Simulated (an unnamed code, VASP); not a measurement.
## Cross-check of MgF2 (P4_2/mnm) between VASP and the unnamed code

Wanted: the spread between two codes on one cell, functional and k mesh. The cell is taken from a series of runs on this material, whose earlier steps may have relaxed, scaled, displaced or heated it; both programs get it as it stands.

Method: plane waves, with VASP 6.6.1 beside it; PBEsol, in the unnamed code.

The structure was built from a prototype and need not be the compound's stable phase.

### Step 1. The starting structure

The structure is tetragonal, space group P4_2/mnm (No. 136). Conventional cell: a = 4.639 Å, b = 4.639 Å, c = 3.062 Å, α = 90.00°, β = 90.00°, γ = 90.00°. Nearest to Mg lie 6 F at 1.99 to 2.00 Å. Nearest to F lie 3 Mg at 1.99 to 2.00 Å. Farther neighbours and most contacts between anions are not listed.

Structure file:

```xyz
6
Lattice="4.6385 0.0000 0.0000 0.0000 4.6385 0.0000 0.0000 0.0000 3.0624" Properties=species:S:1:pos:R:3 pbc="T T T"
Mg    0.0000    0.0000    0.0000
Mg    2.3193    2.3193    1.5312
F     1.4072    1.4072    0.0000
F     3.2313    3.2313    0.0000
F     0.9120    3.7265    1.5312
F     3.7265    0.9120    1.5312
```

### Step 2. VASP: relaxation of cell and atoms, PBEsol

The relaxed volume is the usual yardstick between codes: in a stiff, nearly cubic crystal its relative difference is about their pressure difference at one cell divided by the bulk modulus.

Lines of VASP's logs that name or quote its potential files are left out.

File INCAR:

```
PREC     = Accurate       # precision mode
ENCUT    = 600            # plane-wave cutoff, eV
EDIFF    = 1E-6           # SCF threshold, eV
ISMEAR   = 0              # smearing method
SIGMA    = 0.01           # smearing width, eV
LREAL    = False          # projectors in reciprocal space
LASPH    = True           # aspherical terms in the spheres
NELM     = 100            # most SCF steps
ALGO     = Normal         # electronic algorithm
ISIF     = 3              # what is computed and relaxed
LWAVE    = False          # write WAVECAR
LCHARG   = False          # write CHGCAR
GGA      = PS             # functional
IBRION   = 2              # ionic algorithm
NSW      = 80             # ionic steps
EDIFFG   = -0.005         # ionic threshold
```

File POSCAR:

```
MgF2
1.0
    4.6385155000      0.0000000000      0.0000000000
    0.0000000000      4.6385155000      0.0000000000
    0.0000000000      0.0000000000      3.0623508000
Mg F
2 4
Direct
    0.0000000000      0.0000000000      0.0000000000
    0.5000000000      0.5000000000      0.5000000000
    0.3033804000      0.3033804000      0.0000000000
    0.6966196000      0.6966196000      0.0000000000
    0.1966196000      0.8033804000      0.5000000000
    0.8033804000      0.1966196000      0.5000000000
```

File KPOINTS:

```
Automatic mesh
0
Gamma
  6 6 9
```

PAW data sets: Mg and F (PBE family, release 64).

Command:

```console
mpirun -np 1 vasp_std > vasp.out
```

Numbers of over 12 decimals in the logs are rounded to 6 here.

What it wrote:

```text
[banner, memory and clock lines left out]
POSCAR found type information on POSCAR MgF
 POSCAR found :  2 types and       6 ions
|                                                                             |
|                                                                             |
|     You enforced a specific xc type in the INCAR file but a different       |
|     [... a line on the potential file left out ...]
|     I HOPE YOU KNOW WHAT YOU ARE DOING!                                     |
|                                                                             |

 LDA part: xc-table for (Slater+PW92), standard interpolation
 POSCAR, INCAR and KPOINTS ok, starting setup
 FFT: planning ... GRIDC
 FFT: planning ... GRID_SOFT
 FFT: planning ... GRID
 WAVECAR not read
 entering main loop
N       E                     dE             d eps       ncg     rms          rms(c)
DAV:   1     0.214552927351E+03    0.21455E+03   -0.19646E+04  2088   0.168E+03
DAV:   2    -0.240958783758E+02   -0.23865E+03   -0.23193E+03  2700   0.352E+02
DAV:   3    -0.346835841950E+02   -0.10588E+02   -0.10558E+02  2360   0.763E+01
DAV:   4    -0.347552971934E+02   -0.71713E-01   -0.71695E-01  2276   0.717E+00
DAV:   5    -0.347557378894E+02   -0.44070E-03   -0.44068E-03  2280   0.576E-01    0.898E+00
DAV:   6    -0.325965144374E+02    0.21592E+01   -0.90905E+00  2272   0.230E+01    0.300E+00
DAV:   7    -0.325935316778E+02    0.29828E-02   -0.85459E-02  2116   0.229E+00    0.184E+00
DAV:   8    -0.326091307022E+02   -0.15599E-01   -0.43243E-02  2276   0.256E+00    0.164E-01
DAV:   9    -0.326098904328E+02   -0.75973E-03   -0.29550E-03  2340   0.405E-01    0.722E-02
DAV:  10    -0.326100348029E+02   -0.14437E-03   -0.22528E-04  2168   0.127E-01    0.997E-03
DAV:  11    -0.326100363119E+02   -0.15090E-05   -0.16238E-05  2288   0.336E-02    0.604E-03
DAV:  12    -0.326100366593E+02   -0.34742E-06   -0.57574E-06  2256   0.194E-02
   1 F= -.32610037E+02 E0= -.32610037E+02  d E =-.326100E+02
[...]
2 F= -.32611836E+02 E0= -.32611836E+02  d E =-.179948E-02
[...]
3 F= -.32611839E+02 E0= -.32611839E+02  d E =-.180231E-02
[...]
4 F= -.32611872E+02 E0= -.32611872E+02  d E =-.330711E-04
       N       E                     dE             d eps       ncg     rms          rms(c)
DAV:   1    -0.326118755599E+02   -0.35697E-05   -0.89599E-03  2000   0.882E-01    0.293E-02
DAV:   2    -0.326118830560E+02   -0.74961E-05   -0.19723E-04  2264   0.121E-01    0.133E-02
DAV:   3    -0.326118799978E+02    0.30582E-05   -0.23975E-06  1432   0.183E-02    0.591E-03
DAV:   4    -0.326118792800E+02    0.71786E-06   -0.15372E-06  1084   0.143E-02
   5 F= -.32611879E+02 E0= -.32611879E+02  d E =-.403100E-04
[... lines that VASP prints between these steps are left out, but for these:]
 ZBRENT: accuracy reached
 reached required accuracy - stopping structural energy minimisation
```

Parts of OUTCAR (step 2):

```text
 ion  position               nearest neighbor table
   1  0.000  0.000  0.000-   3 1.99   4 1.99   5 2.00   6 2.00   5 2.00   6 2.00   2 3.62   2 3.62
                             2 3.62   2 3.62   2 3.62   2 3.62   2 3.62   2 3.62
   2  0.500  0.500  0.500-   5 1.99   6 1.99   3 2.00   4 2.00   3 2.00   4 2.00   1 3.62   1 3.62
                             1 3.62   1 3.62   1 3.62   1 3.62   1 3.62   1 3.62
   3  0.303  0.303  0.000-   1 1.99   2 2.00   2 2.00
   4  0.697  0.697  0.000-   1 1.99   2 2.00   2 2.00
   5  0.197  0.803  0.500-   2 1.99   1 2.00   1 2.00
   6  0.803  0.197  0.500-   2 1.99   1 2.00   1 2.00

----------------------------------------------------------------------------------------

  volume of cell :      65.8890

  direct lattice vectors                    reciprocal lattice vectors
     4.638515500  0.000000000  0.000000000     0.215586215  0.000000000  0.000000000
     0.000000000  4.638515500  0.000000000     0.000000000  0.215586215  0.000000000
     0.000000000  0.000000000  3.062350800     0.000000000  0.000000000  0.326546521

 Following reciprocal coordinates:
            Coordinates               Weight
  0.000000  0.000000  0.000000      1.000000
  0.166667  0.000000  0.000000      4.000000
  0.333333  0.000000  0.000000      4.000000
  0.500000  0.000000  0.000000      2.000000
  0.166667  0.166667  0.000000      4.000000
  0.333333  0.166667  0.000000      8.000000
  0.500000  0.166667  0.000000      4.000000
  0.333333  0.333333  0.000000      4.000000
  0.500000  0.333333  0.000000      4.000000
[...]
4     -21.0117      2.00000
      5      -5.1663      2.00000
      6      -3.9344      2.00000
      7      -3.7478      2.00000
      8      -3.2649      2.00000
      9      -3.1485      2.00000
     10      -2.8183      2.00000
     11      -2.6651      2.00000
     12      -2.6615      2.00000
     13      -2.4719      2.00000
     14      -1.8864      2.00000
     15      -1.7332      2.00000
     16      -1.4677      2.00000
     17       6.6225      0.00000
     18      10.6964      0.00000
     19      10.6987      0.00000
     20      12.6030      0.00000

 k-point    16 :       0.3333    0.1667    0.1111
  band No.  band energies     occupation
      1     -21.7092      2.00000
      2     -21.3678      2.00000
      3     -21.1144      2.00000
      4     -21.0275      2.00000
      5      -4.9261      2.00000
      6      -4.2539      2.00000
      7      -3.6472      2.00000
      8      -3.1811      2.00000
      9      -2.9970      2.00000
     10      -2.8641      2.00000
     11      -2.7056      2.00000
     12      -2.5293      2.00000
     13      -2.5256      2.00000
     14      -2.0940      2.00000
     15      -1.7884      2.00000
     16      -1.6047      2.00000
     17       7.4246      0.00000
     18       9.6762      0.00000
     19      11.1868      0.00000
     20      12.4535      0.00000

 k-point    17 :       0.5000    0.1667    0.1111
  band No.  band energies     occupation
      1     -21.5435      2.00000
      2     -21.5435      2.00000
      3     -21.0685      2.00000
      4     -21.0685      2.00000
      5      -4.6039      2.00000
      6      -4.6039      2.00000
      7      -3.3658      2.00000
      8      -3.3658      2.00000
      9      -2.9954      2.00000
     10      -2.9954      2.00000
     11      -2.5489      2.00000
     12      -2.5489      2.00000
     13      -2.3271      2.00000
     14      -2.3271      2.00000
     15      -1.7537      2.00000
     16      -1.7537      2.00000
     17       8.5139      0.00000
     18       8.5139      0.00000
     19      11.8603      0.00000
     20      11.8603      0.00000

 k-point    18 :       0.3333    0.3333    0.1111
  band No.  band energies     occupation
      1     -21.6126      2.00000
      2     -21.3827      2.00000
      3     -21.1612      2.00000
      4     -21.0717      2.00000
      5      -4.7595      2.00000
      6      -4.3699      2.00000
      7      -3.6407      2.00000
      8      -3.2110      2.00000
      9      -3.0276      2.00000
     10      -2.7629      2.00000
     11      -2.6638      2.00000
     12      -2.5546      2.00000
     13      -2.4208      2.00000
     14      -2.1534      2.00000
     15      -1.9209      2.00000
     16      -1.7287      2.00000
     17       8.1276      0.00000
     18      10.2047      0.00000
     19      10.2097      0.00000
     20      11.8298      0.00000

 [... further k-points ...]

------------------------ aborting loop because EDIFF is reached ----------------------------------------

  FORCE on cell =-STRESS in cart. coord.  units (eV):
  Direction    XX          YY          ZZ          XY          YZ          ZX
  --------------------------------------------------------------------------------------
  augment    72.56899    72.56899    71.67216     0.00000     0.00000     0.00000
  -------------------------------------------------------------------------------------
  Total        0.0010744      0.0010744      0.0006253     -0.0000000      0.0000000      0.0000000
  in kB        0.0263770      0.0263770      0.0153518     -0.0000000      0.0000000      0.0000000
  external PRESSURE =       0.0227019 kB  Pullay stress =       0.0000000 kB

 VOLUME and BASIS-vectors are now :
 -----------------------------------------------------------------------------
  energy-cutoff  :      600.00
  volume of cell :       65.26
      direct lattice vectors                 reciprocal lattice vectors
     4.623122369  0.000000000  0.000000000     0.216304030 -0.000000000  0.000000000
     0.000000000  4.623122369  0.000000000    -0.000000000  0.216304030  0.000000000
     0.000000000  0.000000000  3.053487213     0.000000000  0.000000000  0.327494412

 POSITION                                       TOTAL-FORCE (eV/Angst)
 -----------------------------------------------------------------------------------
      0.00000      0.00000      0.00000        -0.000000     -0.000000      0.000000
      2.31156      2.31156      1.52674        -0.000000     -0.000000      0.000000
      1.40181      1.40181      0.00000         0.000834      0.000834      0.000000
      3.22132      3.22132      0.00000        -0.000834     -0.000834     -0.000000
      0.90976      3.71337      1.52674        -0.000834      0.000834      0.000000
      3.71337      0.90976      1.52674         0.000834     -0.000834     -0.000000
 -----------------------------------------------------------------------------------
    total drift:                                0.000000      0.000000      0.000000

  FREE ENERGIE OF THE ION-ELECTRON SYSTEM (eV)
  ---------------------------------------------------
  free  energy   TOTEN  =       -32.6118792800 eV

  energy  without entropy=      -32.6118792800  energy(sigma->0) =      -32.61187928

 reached required accuracy - stopping structural energy minimisation

[... 6 further parts left out ...]
```

CONTCAR:

```
MgF2
   1.00000000000000
     4.6231223689088337    0.0000000000000000    0.0000000000000000
     0.0000000000000000    4.6231223689088337    0.0000000000000000
     0.0000000000000000    0.0000000000000000    3.0534872132678306
  Mg              F
     2     4
Direct
     0.0000000000000000    0.0000000000000000    0.0000000000000000
     0.5000000000000000    0.5000000000000000    0.5000000000000000
     0.3032162186595563    0.3032162186595563    0.0000000000000000
     0.6967837813404437    0.6967837813404437    0.0000000000000000
     0.1967837813404438    0.8032162186595563    0.5000000000000000
     0.8032162186595563    0.1967837813404438    0.5000000000000000
```

(Continued in part 2 of 2.)

[Lines on the potential files, build, host, timing and source positions are cut from VASP's logs without a mark.]

[Logs are printed without paths, hosts, clocks, repeated set-up lines and the standing remarks that a program may print on its own settings, such as how far it seeks lower states.]

[Hosts, paths, dates, database ids (printed as entryN), source tags and the programs' standing remarks are cut or masked in the printed files.]

[VASP runs that did not converge can be left out without a line of their own.]
